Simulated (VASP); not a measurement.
VASP runs on HfO2 (space group P4_2/nmc) share one base input (PBE GGA, plane waves, VASP's PBE PAW potentials (set 64)) and change the settings named in each case.

POSCAR:
```
HfO2
5.1237620
  0.6879574032   0.0000000000   0.0000000000
  0.0000000000   0.6879574032   0.0000000000
  0.0000000000   0.0000000000   1.0000000000
Hf O
2 4
Direct
  0.5000000000   0.5000000000   0.5000000000
  0.0000000000   0.0000000000   0.0000000000
  0.0000000000   0.5000000000   0.6972100000
  0.0000000000   0.5000000000   0.1972100000
  0.5000000000   0.0000000000   0.8027900000
  0.5000000000   0.0000000000   0.3027900000
```

INCAR:
```
SYSTEM = HfO2
PREC = Accurate; ENCUT = 400; LREAL = .False.
LASPH = .True.
EDIFF = 1E-6; NELM = 100; ALGO = Normal
LMAXMIX = 6
ISMEAR = -1; SIGMA = 0.01
GGA = PE
ISIF = 2
LWAVE = .False.; LCHARG = .False.
```

KPOINTS:
```
K-points
0
Gamma
8 8 5
```

POTCAR, in this order: Hf_pv O (PBE.64 set). Program: vasp_std.

```json
[
 {"change": "base run", "E(σ→0) (eV/atom)": "-10.1034", "pressure (GPa)": "8.43", "largest force (eV/Å)": "0.255", "gap on the mesh (eV)": "4.86"},
 {"change": "GGA removed, POTCAR Hf_pv O (LDA.64 set)", "E(σ→0) (eV/atom)": "-11.0532", "pressure (GPa)": "-6.03", "largest force (eV/Å)": "0.153", "gap on the mesh (eV)": "4.66"},
 {"change": "GGA_COMPAT = .FALSE., LNONCOLLINEAR = .TRUE., LSORBIT = .TRUE., MAGMOM = 0.0 0.0 0.0 0.0 0.0 0.0 0.0 0.0 0.0 0.0 0.0 0.0 0.0 0.0 0.0 0.0 0.0 0.0, program vasp_ncl", "E(σ→0) (eV/atom)": "-10.3119", "pressure (GPa)": "8.47", "largest force (eV/Å)": "0.242", "gap on the mesh (eV)": "4.82"},
 {"change": "KPOINTS 2×2×1 Γ-centred mesh", "E(σ→0) (eV/atom)": "(withheld)", "pressure (GPa)": "(withheld)", "largest force (eV/Å)": "(withheld)", "gap on the mesh (eV)": "(withheld)"},
 {"change": "LDAU = .TRUE., LDAUJ = 0 0, LDAUL = 2 -1, LDAUTYPE = 2, LDAUU = 5.0 0", "E(σ→0) (eV/atom)": "(withheld)", "pressure (GPa)": "(withheld)", "largest force (eV/Å)": "(withheld)", "gap on the mesh (eV)": "(withheld)"}
]
```

Problem. Some entries are withheld; supply them.

Solution. 
- KPOINTS 2×2×1 Γ-centred mesh, E(σ→0) (eV/atom): -9.9425
- KPOINTS 2×2×1 Γ-centred mesh, pressure (GPa): 10.61
- KPOINTS 2×2×1 Γ-centred mesh, largest force (eV/Å): 0.066
- KPOINTS 2×2×1 Γ-centred mesh, gap on the mesh (eV): 4.87
- LDAU = .TRUE., LDAUJ = 0 0, LDAUL = 2 -1, LDAUTYPE = 2, LDAUU = 5.0 0, E(σ→0) (eV/atom): -9.0779
- LDAU = .TRUE., LDAUJ = 0 0, LDAUL = 2 -1, LDAUTYPE = 2, LDAUU = 5.0 0, pressure (GPa): 25.30
- LDAU = .TRUE., LDAUJ = 0 0, LDAUL = 2 -1, LDAUTYPE = 2, LDAUU = 5.0 0, largest force (eV/Å): 1.050
- LDAU = .TRUE., LDAUJ = 0 0, LDAUL = 2 -1, LDAUTYPE = 2, LDAUU = 5.0 0, gap on the mesh (eV): 5.41

Energies of different potentials or functionals have different zeros. At this cut-off the stress carries a Pulay error, which pulls relaxed volumes low.

The structure comes from a computed database's HfO2 entry; how it stands against other phases isn't given here. The cell was not relaxed at this level, forces remain on its atoms, and it may have been scaled.
